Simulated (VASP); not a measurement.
These are LDA (Ceperley-Alder, Perdew-Zunger), VASP's LDA PAW potentials (set 64) (plane waves; VASP) values and carry that method's errors.

The input files of a VASP run:

File POSCAR:
```
Li
1.0
 -1.6766740308   1.6766740308   1.6766740308
  1.6766740308  -1.6766740308   1.6766740308
  1.6766740308   1.6766740308  -1.6766740308
Li
1
Cartesian
  0.0000000000   0.0000000000   0.0000000000
```

### INCAR
```
SYSTEM = Li
PREC = Accurate; ENCUT = 520; LREAL = .FALSE.
LASPH = .TRUE.; ICHARG = 11
EDIFF = 1E-7; NELM = 100; ALGO = Normal
ISMEAR = 0; SIGMA = 0.05
LWAVE = .FALSE.; LCHARG = .FALSE.; LORBIT = 11
```

### KPOINTS
```
k-points along high-symmetry lines
15
Line-mode
Reciprocal
  0.000000   0.000000   0.000000 ! GAMMA
  0.500000  -0.500000   0.500000 ! H

  0.500000  -0.500000   0.500000 ! H
  0.000000  -0.000000   0.500000 ! N

  0.000000  -0.000000   0.500000 ! N
  0.000000   0.000000   0.000000 ! GAMMA

  0.000000   0.000000   0.000000 ! GAMMA
  0.250000   0.250000   0.250000 ! P

  0.250000   0.250000   0.250000 ! P
  0.500000  -0.500000   0.500000 ! H

  0.250000   0.250000   0.250000 ! P
  0.000000  -0.000000   0.500000 ! N
```

POTCAR, in this order: Li_sv (LDA.64 set). Program: vasp_std. Read from the step before: CHGCAR.

The resulting files:

**OSZICAR**
```
       N       E                     dE             d eps       ncg     rms          rms(c)
DAV:   1    -0.203650013613E+00   -0.20365E+00   -0.72746E+02   905   0.417E+02
DAV:   2    -0.221047595548E+01   -0.20068E+01   -0.19550E+01  1230   0.566E+01
DAV:   3    -0.232029041561E+01   -0.10981E+00   -0.10980E+00  1175   0.904E+00
DAV:   4    -0.232236573604E+01   -0.20753E-02   -0.20750E-02  1135   0.120E+00
DAV:   5    -0.232238337580E+01   -0.17640E-04   -0.17640E-04  1160   0.109E-01
DAV:   6    -0.232238364997E+01   -0.27417E-06   -0.27406E-06  1140   0.102E-02
DAV:   7    -0.232238365365E+01   -0.36858E-08   -0.36695E-08   995   0.101E-03
   1 F= -.23223837E+01 E0= -.23222733E+01  d E =-.220663E-03
```

### OUTCAR
```
 val. band max:        1.3262248930   @ k =   0.3214  -0.3214   0.3214

 cond. band min:       1.4428311025   @ k =   0.0893   0.0893   0.4107



 k-point     1 :       0.0000    0.0000    0.0000
  band No.  band energies     occupation
      1     -44.7012      2.00000
      2      -2.7718      2.00000
      3      15.9152      0.00000
      4      15.9152      0.00000
      5      15.9152      0.00000

 k-point     2 :       0.0357   -0.0357    0.0357
  band No.  band energies     occupation
      1     -44.7005      2.00000
      2      -2.7232      2.00000
      3      15.6410      0.00000
      4      15.6410      0.00000
      5      15.7994      0.00000

 k-point     3 :       0.0714   -0.0714    0.0714
  band No.  band energies     occupation
      1     -44.6983      2.00000
      2      -2.5771      2.00000
      3      14.8903      0.00000
      4      14.8903      0.00000
      5      15.5098      0.00000

 k-point     4 :       0.1071   -0.1071    0.1071
  band No.  band energies     occupation
      1     -44.6949      2.00000
      2      -2.3326      2.00000
      3      13.8591      0.00000
      4      13.8591      0.00000
      5      15.1530      0.00000

 k-point     5 :       0.1429   -0.1429    0.1429
  band No.  band energies     occupation
      1     -44.6906      2.00000
      2      -1.9879      2.00000
      3      12.7361      0.00000
      4      12.7361      0.00000
      5      14.8122      0.00000

 k-point     6 :       0.1786   -0.1786    0.1786
  band No.  band energies     occupation
      1     -44.6856      2.00000
      2      -1.5409      2.00000
      3      11.6304      0.00000
      4      11.6304      0.00000
      5      14.5108      0.00000

 k-point     7 :       0.2143   -0.2143    0.2143
  band No.  band energies     occupation
      1     -44.6802      2.00000
      2      -0.9885      2.00000
      3      10.5958      0.00000
      4      10.5958      0.00000
...
```

The density is held fixed in this step, so its total energy and stress have no physical meaning. Li is a metal: the printed band maximum and minimum are only the levels on either side of a Fermi level found by filling the points of this path alone, and the space between them is no band gap. The true Fermi level, and with it the occupations, must come from the step before, on a regular k-mesh.

The compound is Li in the bcc structure. It was relaxed first, which changed the volume by -11 %.
